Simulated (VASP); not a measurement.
These are PBE GGA, VASP's PBE PAW potentials (set 64) (plane waves; VASP 6.6.1) values and carry that method's errors.

VASP ran on this input.

KPOINTS:
```
Automatic mesh
0
G
 5 5 5
```

File POSCAR:
```
PbI2
1.0
  2.3390449255   1.3504478303   7.4388021336
 -2.3390449255   1.3504478303   7.4388021336
  0.0000000000  -2.7008966842   7.4388021358
Pb I
1 2
Cart
  0.0000000000   0.0000000000   0.0000000000
 -0.0000000000  -0.0000007674  16.7304781667
  0.0000000000  -0.0000002562   5.5859282363
```

### INCAR
```
SIGMA = 0.05
NELM = 100
LMAXMIX = 4   ! l cut-off of mixed one-centre charges
GGA = PE
EDIFF = 1E-6
ISMEAR = 0   ! Gaussian
ENCUT = 480   ! plane-wave cut-off (eV)
LWAVE = .FALSE.
LASPH = .TRUE.   ! aspherical one-centre terms
LCHARG = .FALSE.
NSW = 60   ! most ionic steps
ISIF = 3   ! ions, shape and volume
SYSTEM = PbI2
LREAL = .FALSE.   ! projection in real space or not
IBRION = 2
EDIFFG = -0.02
PREC = Accurate
ALGO = Normal
```

POTCAR, in this order: Pb I (PBE.64 set). Program: vasp_std.

**Question.** What will the output report for the number of irreducible k-points (NKPTS), largest plane-wave count, number of space-group operations, FFT grid (NGX, NGY, NGZ)?

**Answer.** 
The number of irreducible k-points (NKPTS) is 19 and the largest plane-wave count is 3395. The number of space-group operations is 12 and the FFT grid (NGX, NGY, NGZ) is 60 × 60 × 60.

The structure comes from a computed database's PbI2 entry (R-3m); how it stands against other phases isn't given here. This run relaxes it. Symmetry was kept, so distortions that lower it aren't found. The start is the result of an earlier pass.
